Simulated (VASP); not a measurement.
ZrO₂ (fluorite): the LDA highest Γ mode (no LO-TO splitting) against the volume, with the cell scaled uniformly; LDA's own equilibrium is at 10.620 Å³/atom. VASP (PAW), 520 eV cut-off, 9×9×9 Γ-centred mesh, Gaussian smearing of 0.010 eV, potentials Zr_sv O.  Fit ln ω as a straight line in ln V.

```tsv
V (Å³/atom)	ln(ω/cm⁻¹)
9.346	6.5508
9.665	6.5035
9.983	6.4563
10.302	6.4094
10.62	6.3626
10.939	6.3172
```

Q: Fit the rows as the text says and predict the value at 11.258.

A: The slope is -1.49, a mode Grüneisen parameter of 1.49. The line misses the rows by up to 0.0019 and gives 6.2760 at 11.258. The run gave 6.2730, -0.0030 from the line.

Left out are failed runs and those whose mesh is unfit for this quantity.

The compound is ZrO2 in the fluorite structure, the high-temperature cubic form, which is unstable at 0 K; the monoclinic form is the stable one.
